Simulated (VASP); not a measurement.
Calculation: vdW-DF2, VASP's PBE PAW potentials (set 64) (plane waves; VASP).

The input files of a VASP run:

**INCAR**
```
ALGO=Normal
ISIF=2   ! forces and stress, cell fixed
ZAB_VDW=-1.8867
LORBIT=11   ! lm-projected
EDIFF=1E-7   ! SCF stop (eV)
LREAL=.FALSE.
ENCUT=520   ! plane-wave cut-off (eV)
LASPH=.TRUE.   ! aspherical one-centre terms
LCHARG=.TRUE.
NEDOS=601
SYSTEM=Mg2Sn
LUSE_VDW=.TRUE.
ISMEAR=-5
PREC=Accurate
LWAVE=.FALSE.
NELM=100   ! most electronic steps
LMAXMIX=4
AGGAC=0.0
LEFG=.TRUE.
GGA=ML
```

**POSCAR**
```
Mg2Sn
1.0
  0.0000000000   3.4572737984   3.4572737984
  3.4572737984   0.0000000000   3.4572737984
  3.4572737984   3.4572737984   0.0000000000
Mg Sn
2 1
direct
  0.2500000000   0.2500000000   0.2500000000
  0.7500000000   0.7500000000   0.7500000000
  0.0000000000   0.0000000000   0.0000000000
```

KPOINTS:
```
Automatic mesh
0
Gamma
9 9 9
0 0 0
```

POTCAR, in this order: Mg Sn_d (PBE.64 set). Program: vasp_std.

The run wrote:

OSZICAR:
```
       N       E                     dE             d eps       ncg     rms          rms(c)
DAV:   1     0.936528689471E+02    0.93653E+02   -0.85250E+03   910   0.140E+03
DAV:   2     0.608861819905E+01   -0.87564E+02   -0.86185E+02   910   0.297E+02
DAV:   3    -0.504572510721E+00   -0.65932E+01   -0.65512E+01  1145   0.838E+01
DAV:   4    -0.676013170445E+00   -0.17144E+00   -0.17140E+00  1055   0.146E+01
DAV:   5    -0.683401186548E+00   -0.73880E-02   -0.73879E-02  1314   0.286E+00    0.310E+00
DAV:   6    -0.384428026369E+00    0.29897E+00   -0.45971E-01  1060   0.324E+00    0.162E+00
DAV:   7    -0.346055130124E+00    0.38373E-01   -0.28368E-01  1115   0.347E+00    0.501E-01
DAV:   8    -0.352375824724E+00   -0.63207E-02   -0.24501E-02  1020   0.211E+00    0.185E-01
DAV:   9    -0.353251139790E+00   -0.87532E-03   -0.32367E-03  1050   0.727E-01    0.368E-02
DAV:  10    -0.353115911847E+00    0.13523E-03   -0.21534E-04  1075   0.124E-01    0.114E-02
DAV:  11    -0.353080975494E+00    0.34936E-04   -0.55900E-05  1030   0.735E-02    0.308E-03
DAV:  12    -0.353085451799E+00   -0.44763E-05   -0.16395E-06  1283   0.155E-02    0.246E-03
DAV:  13    -0.353092530582E+00   -0.70788E-05   -0.59130E-07  1050   0.803E-03    0.425E-04
DAV:  14    -0.353090696822E+00    0.18338E-05   -0.32978E-08   580   0.152E-03    0.264E-04
DAV:  15    -0.353089069612E+00    0.16272E-05   -0.18215E-08   585   0.163E-03    0.190E-04
DAV:  16    -0.353089841291E+00   -0.77168E-06   -0.24753E-09   520   0.672E-04    0.169E-05
DAV:  17    -0.353090023202E+00   -0.18191E-06   -0.44986E-10   510   0.203E-04    0.196E-05
DAV:  18    -0.353089949947E+00    0.73255E-07   -0.11987E-10   490   0.126E-04
   1 F= -.35308995E+00 E0= -.35308995E+00  d E =0.000000E+00
```

OUTCAR:
```
------------------------ aborting loop because EDIFF is reached ----------------------------------------
  FORCE on cell =-STRESS in cart. coord.  units (eV):
  Direction    XX          YY          ZZ          XY          YZ          ZX
  --------------------------------------------------------------------------------------
  Total       -0.0404183     -0.0404183     -0.0404183     -0.0000000      0.0000000      0.0000000
  in kB       -0.7835331     -0.7835331     -0.7835331     -0.0000000      0.0000000      0.0000000
  external PRESSURE =      -0.7835331 kB  Pullay stress =       0.0000000 kB
  volume of cell :       82.65
      direct lattice vectors                 reciprocal lattice vectors
     0.000000000  3.457273798  3.457273798    -0.144622622  0.144622622  0.144622622
     3.457273798  0.000000000  3.457273798     0.144622622 -0.144622622  0.144622622
     3.457273798  3.457273798  0.000000000     0.144622622  0.144622622 -0.144622622
  FREE ENERGIE OF THE ION-ELECTRON SYSTEM (eV)
  ---------------------------------------------------
  free  energy   TOTEN  =        -0.3530899499 eV

  energy  without entropy=       -0.3530899499  energy(sigma->0) =       -0.35308995

 total charge

# of ion       s       p       d       tot
------------------------------------------
    1        0.199   0.118   0.017   0.334
    2        0.199   0.118   0.017   0.334
    3        1.146   1.386   9.924  12.455
--------------------------------------------------
tot          1.544   1.623   9.957  13.123

 Electric field gradients after diagonalization (V/A^2)
 (convention: |V_zz| > |V_xx| > |V_yy|)
----------------------------------------------------------------------
 ion       V_xx      V_yy      V_zz     asymmetry (V_yy - V_xx)/ V_zz
----------------------------------------------------------------------
   1       0.000     0.000    -0.000       0.000
   2       0.000     0.000    -0.000       0.000
   3       0.001     0.001    -0.002       0.000
```
(Selected blocks of OUTCAR.)

For a metal the tetrahedron method with Blöchl corrections gives inexact stress and forces.

The compound is Mg2Sn in the antifluorite structure. It was relaxed first, which changed the volume by +7 %.
